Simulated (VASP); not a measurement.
Consider the following.

```xyz
6
Lattice="-3.3560 4.7488 2.9508 3.3560 -4.7488 2.9508 3.3560 4.7488 -2.9508" Properties=species:S:1:pos:R:3 pbc="T T T"
Si     0.0000     0.0000     4.4262
Si     0.0000     0.0000     1.4754
Se     1.2704    -1.2001     2.9508
Se     2.0856     5.9489     0.0000
Se     1.2704     1.2001     0.0000
Se     2.0856     3.5487     2.9508
```

All values below come from PBE GGA, VASP's PBE PAW potentials (set 64) (plane waves; VASP). Settings: 300 eV cut-off, 3×3×3 Γ-centred mesh, Gaussian smearing of 0.010 eV, potentials Si Se.

Problem. Give the stress tensor in GPa (positive for a compressed cell).

Solution. 
```
1.23  0.00  0.00
0.00  1.33  0.00
0.00  0.00  1.47
```
The pressure is its mean diagonal, 1.34 GPa.

The structure comes from a computed database's SiSe2 entry; how it stands against other phases isn't given here. The cell was not relaxed at this level. The k-mesh is coarse (spacing up to 0.47 per Å, 2π included), so the numbers may not be converged in it.
